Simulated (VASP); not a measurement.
Calculation: PBEsol GGA, VASP's PBE PAW potentials (set 64) (plane waves; VASP).

VASP input:

KPOINTS:
```
Automatic
0
G
 8 8 7
0 0 0
```

### INCAR
```
! general
SYSTEM =EuGe2
PREC   =Accurate
ENCUT  =400
LREAL  =F
LASPH  =T

! electronic loop
EDIFF  =1E-6
NELM   =100
ALGO   =Normal
LMAXMIX=6

! smearing
ISMEAR =1
SIGMA  =0.1

! functional
GGA    =PS

! spin
ISPIN  =2

! ions
IBRION =2
NSW    =60
ISIF   =3
EDIFFG =-0.02

! output
LWAVE  =F
LCHARG =F
LORBIT =10
```

**POSCAR**
```
EuGe2
1.0
  4.2757898781   0.0000000000   0.0000000000
 -2.1378949391   3.7029424519   0.0000000000
  0.0000000000   0.0000000000   4.1955946812
Eu Ge
1 2
Cart
  0.0000000000   0.0000000000   0.0000000000
  2.1378970769   1.2343129163   2.1667816222
 -0.0000021379   2.4686295356   2.0288130590
```

POTCAR, in this order: Eu_2 Ge_d (PBE.64 set). Program: vasp_std. The INCAR's line for the spin-polarised start is left out here.

The run wrote:

### OUTCAR
```
 ion  position               nearest neighbor table
   1  0.000  0.000  0.000-   2 3.20   3 3.20   3 3.20   2 3.20   2 3.20   3 3.20   2 3.28   3 3.28
                             3 3.28   2 3.28   2 3.28   3 3.28
   2  0.667  0.333  0.516-   3 2.47   3 2.47   3 2.47   1 3.20   1 3.20   1 3.20   1 3.28   1 3.28
                             1 3.28
   3  0.333  0.667  0.484-   2 2.47   2 2.47   2 2.47   1 3.20   1 3.20   1 3.20   1 3.28   1 3.28
                             1 3.28
  LATTYP: Found a hexagonal cell.
 ALAT       =     4.2757898781
 C/A-ratio  =     0.9812443550
 Subroutine PRICEL returns:
 Original cell was already a primitive cell.
 Subroutine GETGRP returns: Found 12 space group operations
The static configuration has the point symmetry D_3d.
The dynamic configuration has the point symmetry D_3d.
The overall configuration has the point symmetry D_3d.
 Subroutine INISYM returns: Found 12 space group operations
 Subroutine IBZKPT returns following result:
 Found     55 irreducible k-points:

 Following reciprocal coordinates:
            Coordinates               Weight
  0.000000  0.000000  0.000000      1.000000
  0.125000  0.000000  0.000000      6.000000
  0.250000  0.000000  0.000000      6.000000
  0.375000  0.000000  0.000000      6.000000
  0.500000  0.000000  0.000000      3.000000
  0.125000  0.125000  0.000000      6.000000
  0.250000  0.125000  0.000000     12.000000
  0.375000  0.125000  0.000000     12.000000
  0.250000  0.250000  0.000000      6.000000
  0.375000  0.250000  0.000000      6.000000
  0.000000  0.000000  0.142857      2.000000
  0.125000  0.000000  0.142857      6.000000
  0.000000  0.125000  0.142857      6.000000
  0.250000  0.000000  0.142857      6.000000
  0.000000  0.250000  0.142857      6.000000
  0.375000  0.000000  0.142857      6.000000
  0.000000  0.375000  0.142857      6.000000
  0.500000  0.000000  0.142857      6.000000
  0.125000  0.125000  0.142857     12.000000
  0.250000  0.125000  0.142857     12.000000
 -0.125000  0.375000  0.142857     12.000000
  0.375000  0.125000  0.142857     12.000000
 -0.125000  0.500000  0.142857     12.000000
  0.250000  0.250000  0.142857     12.000000
  0.375000  0.250000  0.142857     12.000000
  0.000000  0.000000  0.285714      2.000000
  0.125000  0.000000  0.285714      6.000000
  0.000000  0.125000  0.285714      6.000000
  0.250000  0.000000  0.285714      6.000000
  0.000000  0.250000  0.285714      6.000000
  0.375000  0.000000  0.285714      6.000000
  0.000000  0.375000  0.285714      6.000000
  0.500000  0.000000  0.285714      6.000000
  0.125000  0.125000  0.285714     12.000000
  0.250000  0.125000  0.285714     12.000000
 -0.125000  0.375000  0.285714     12.000000
  0.375000  0.125000  0.285714     12.000000
 -0.125000  0.500000  0.285714     12.000000
  0.250000  0.250000  0.285714     12.000000
  0.375000  0.250000  0.285714     12.000000
   k-points           NKPTS =     55   k-points in BZ     NKDIM =     55   number of bands    NBANDS=     22
   number of dos      NEDOS =    301   number of ions     NIONS =      3
   total plane-waves  NPLWV =  21952
   dimension x,y,z NGX =    28 NGY =   28 NGZ =   28
   dimension x,y,z NGXF=    56 NGYF=   56 NGZF=   56
   ions per type =               1   2
   PREC   = accura    normal or accurate (medium, high low for compatibility)
   ISTART =      0    job   : 0-new  1-cont  2-samecut
   ICHARG =      2    charge: 1-file 2-atom 10-const
   ISPIN  =      2    spin polarized calculation?
   LNONCOLLINEAR =      F non collinear calculations
   LSORBIT =      F    spin-orbit coupling
   INIWAV =      1    electr: 0-lowe 1-rand  2-diag
...
```

OSZICAR:
```
       N       E                     dE             d eps       ncg     rms          rms(c)
DAV:   1     0.243724055147E+03    0.24372E+03   -0.15415E+04  5150   0.308E+03
DAV:   2     0.206323072612E+02   -0.22309E+03   -0.22026E+03  6166   0.626E+02
DAV:   3    -0.127224723110E+02   -0.33355E+02   -0.32965E+02  6742   0.166E+02
DAV:   4    -0.140254321430E+02   -0.13030E+01   -0.12981E+01  6008   0.362E+01
DAV:   5    -0.140798144816E+02   -0.54382E-01   -0.54367E-01  7182   0.843E+00    0.138E+01
DAV:   6    -0.140449735764E+02    0.34841E-01   -0.66474E-02  7538   0.440E+00    0.818E+00
DAV:   7    -0.140362130610E+02    0.87605E-02   -0.54229E-02  7748   0.326E+00    0.372E-01
DAV:   8    -0.140356314622E+02    0.58160E-03   -0.54897E-03  5668   0.121E+00    0.174E-01
DAV:   9    -0.140355445561E+02    0.86906E-04   -0.81673E-04  7308   0.395E-01    0.627E-02
DAV:  10    -0.140355411244E+02    0.34318E-05   -0.11806E-04  7210   0.974E-02    0.247E-02
DAV:  11    -0.140355403764E+02    0.74794E-06   -0.71327E-06  5420   0.281E-02
   1 F= -.14035540E+02 E0= -.14035687E+02  d E =-.140355E+02  mag=     0.0001
       N       E                     dE             d eps       ncg     rms          rms(c)
DAV:   1    -0.141634272123E+02   -0.12789E+00   -0.20585E+00  6160   0.189E+01    0.205E+00
DAV:   2    -0.140788140550E+02    0.84613E-01   -0.26887E-01  7026   0.932E+00    0.111E+00
DAV:   3    -0.140472649658E+02    0.31549E-01   -0.68975E-02  6144   0.330E+00    0.250E-01
DAV:   4    -0.140462441126E+02    0.10209E-02   -0.14268E-02  6552   0.165E+00    0.110E-01
DAV:   5    -0.140462539204E+02   -0.98078E-05   -0.99596E-04  7072   0.317E-01    0.607E-02
DAV:   6    -0.140462490285E+02    0.48920E-05   -0.10338E-04  6538   0.133E-01    0.152E-02
DAV:   7    -0.140462492757E+02   -0.24723E-06   -0.57141E-06  6010   0.336E-02
   2 F= -.14046249E+02 E0= -.14046394E+02  d E =-.107089E-01  mag=     0.0000
       N       E                     dE             d eps       ncg     rms          rms(c)
DAV:   1    -0.142255040480E+02   -0.17926E+00   -0.30837E+00  6160   0.231E+01    0.251E+00
DAV:   2    -0.140977751443E+02    0.12773E+00   -0.40564E-01  7066   0.115E+01    0.136E+00
DAV:   3    -0.140503818896E+02    0.47393E-01   -0.10010E-01  6144   0.402E+00    0.312E-01
DAV:   4    -0.140487933919E+02    0.15885E-02   -0.21884E-02  6548   0.203E+00    0.134E-01
DAV:   5    -0.140488174749E+02   -0.24083E-04   -0.15659E-03  7092   0.413E-01    0.762E-02
DAV:   6    -0.140488075619E+02    0.99130E-05   -0.21853E-04  6642   0.204E-01    0.151E-02
DAV:   7    -0.140488062110E+02    0.13509E-05   -0.11101E-05  6604   0.432E-02    0.922E-03
DAV:   8    -0.140488060817E+02    0.12931E-06   -0.18343E-06  4228   0.149E-02
   3 F= -.14048806E+02 E0= -.14048651E+02  d E =-.132657E-01  mag=     0.0000
       N       E                     dE             d eps       ncg     rms          rms(c)
DAV:   1    -0.140607391895E+02   -0.11933E-01   -0.20739E-01  6160   0.625E+00    0.641E-01
DAV:   2    -0.140524019631E+02    0.83372E-02   -0.26667E-02  6812   0.294E+00    0.343E-01
DAV:   3    -0.140492653612E+02    0.31366E-02   -0.67914E-03  6228   0.105E+00    0.754E-02
DAV:   4    -0.140491403983E+02    0.12496E-03   -0.13217E-03  6750   0.510E-01    0.313E-02
DAV:   5    -0.140491388548E+02    0.15435E-05   -0.88869E-05  6504   0.109E-01    0.164E-02
DAV:   6    -0.140491363164E+02    0.25384E-05   -0.18173E-05  6964   0.603E-02    0.340E-03
DAV:   7    -0.140491360976E+02    0.21885E-06   -0.56300E-07  3452   0.112E-02
   4 F= -.14049136E+02 E0= -.14049026E+02  d E =-.135957E-01  mag=     0.0000
       N       E                     dE             d eps       ncg     rms          rms(c)
DAV:   1    -0.140758967129E+02   -0.26760E-01   -0.53482E-01  6176   0.109E+01    0.105E+00
DAV:   2    -0.140597684457E+02    0.16128E-01   -0.70784E-02  6896   0.494E+00    0.581E-01
DAV:   3    -0.140503286031E+02    0.94398E-02   -0.14640E-02  7392   0.195E+00    0.852E-02
DAV:   4    -0.140503586829E+02   -0.30080E-04   -0.31722E-03  5732   0.703E-01    0.531E-02
DAV:   5    -0.140502998238E+02    0.58859E-04   -0.24969E-04  7044   0.211E-01    0.186E-02
DAV:   6    -0.140502991586E+02    0.66520E-06   -0.23084E-05  6334   0.524E-02    0.795E-03
DAV:   7    -0.140502989525E+02    0.20612E-06   -0.70970E-07  3992   0.150E-02
   5 F= -.14050299E+02 E0= -.14050290E+02  d E =-.116285E-02  mag=    -0.0000
       N       E                     dE             d eps       ncg     rms          rms(c)
DAV:   1    -0.140513118115E+02   -0.10127E-02   -0.19353E-02  6164   0.204E+00    0.202E-01
DAV:   2    -0.140507173063E+02    0.59451E-03   -0.25554E-03  6928   0.955E-01    0.111E-01
DAV:   3    -0.140503770701E+02    0.34024E-03   -0.52880E-04  7368   0.372E-01    0.160E-02
DAV:   4    -0.140503780857E+02   -0.10156E-05   -0.10496E-04  5848   0.127E-01    0.982E-03
DAV:   5    -0.140503767059E+02    0.13798E-05   -0.84004E-06  6552   0.412E-02    0.364E-03
DAV:   6    -0.140503768475E+02   -0.14156E-06   -0.65138E-07  3220   0.109E-02
   6 F= -.14050377E+02 E0= -.14050354E+02  d E =-.124075E-02  mag=    -0.0000
       N       E                     dE             d eps       ncg     rms          rms(c)
DAV:   1    -0.140504168127E+02   -0.40107E-04   -0.13969E-02  5926   0.928E-01    0.178E-02
DAV:   2    -0.140504339965E+02   -0.17184E-04   -0.24095E-04  7186   0.219E-01    0.112E-02
DAV:   3    -0.140504312126E+02    0.27839E-05   -0.96846E-06  6478   0.410E-02    0.223E-03
DAV:   4    -0.140504311139E+02    0.98673E-07   -0.15002E-06  3606   0.190E-02
   7 F= -.14050431E+02 E0= -.14050404E+02  d E =-.542664E-04  mag=    -0.0000
```

File OUTCAR:
```
------------------------ aborting loop because EDIFF is reached ----------------------------------------
  FORCE on cell =-STRESS in cart. coord.  units (eV):
  Direction    XX          YY          ZZ          XY          YZ          ZX
  --------------------------------------------------------------------------------------
  Total       -0.0300040     -0.0300040     -0.0122629      0.0000000      0.0000000      0.0000000
  in kB       -0.7397458     -0.7397457     -0.3023396      0.0000000      0.0000000      0.0000000
  external PRESSURE =      -0.5939437 kB  Pullay stress =       0.0000000 kB
  volume of cell :       64.98
      direct lattice vectors                 reciprocal lattice vectors
     4.295677328 -0.000000000  0.000000000     0.232792159  0.134402623  0.000000000
    -2.147838664  3.720165486 -0.000000000     0.000000000  0.268805246  0.000000000
     0.000000000 -0.000000000  4.066429012    -0.000000000  0.000000000  0.245916011
 POSITION                                       TOTAL-FORCE (eV/Angst)
 -----------------------------------------------------------------------------------
      0.00000     -0.00000      4.06643         0.000000      0.000000      0.000000
      2.14784      1.24005      2.10885         0.000000     -0.000000      0.019750
     -0.00000      2.48011      1.95758        -0.000000      0.000000     -0.019750
 -----------------------------------------------------------------------------------
    total drift:                                0.000000     -0.000000      0.000000
  FREE ENERGIE OF THE ION-ELECTRON SYSTEM (eV)
  ---------------------------------------------------
  free  energy   TOTEN  =       -14.0504311139 eV

  energy  without entropy=      -14.0503498767  energy(sigma->0) =      -14.05040403

 total charge

# of ion       s       p       d       tot
------------------------------------------
    1        0.281   6.615   0.902   7.798
    2        1.165   1.218  10.022  12.405
    3        1.165   1.218  10.022  12.405
--------------------------------------------------
tot          2.611   9.050  20.946  32.608

 magnetization (x)

# of ion       s       p       d       tot
------------------------------------------
    1        0.000  -0.000  -0.000  -0.000
    2       -0.000   0.000  -0.000   0.000
    3       -0.000   0.000  -0.000   0.000
--------------------------------------------------
tot         -0.000   0.000  -0.000  -0.000

 reached required accuracy - stopping structural energy minimisation
```
(Selected blocks of OUTCAR.)

CONTCAR:
```
EuGe2
   1.00000000000000
     4.2956773284998722   -0.0000000000002687    0.0000000000000000
    -2.1478386643004015    3.7201654863180074   -0.0000000000000000
     0.0000000000000000   -0.0000000000000000    4.0664290117344475
  Eu              Ge
     1     2
Direct
     0.0000000000000000    0.0000000000000000    1.0000000000000000
     0.6666669999999968    0.3333330000000032    0.5186003186050332
     0.3333330000000032    0.6666669999999968    0.4813996813949669
```

The 4f electrons are frozen in the core of the lanthanide potential, so the 4f levels and their magnetism are missing, and the zero moment here says nothing about the real magnetic order. Energy and stress use the plane-wave basis of the starting cell. The run has a spin-polarised start.

The structure comes from a computed database's EuGe2 entry (P-3m1); how it stands against other phases isn't given here. Its Ge layers are nearly flat, while those of the known trigonal EuGe2 are strongly buckled, with a longer c axis, so this cell isn't that phase's geometry. This run relaxes it. Symmetry was kept, so distortions that lower it aren't found. The start is the result of an earlier pass.
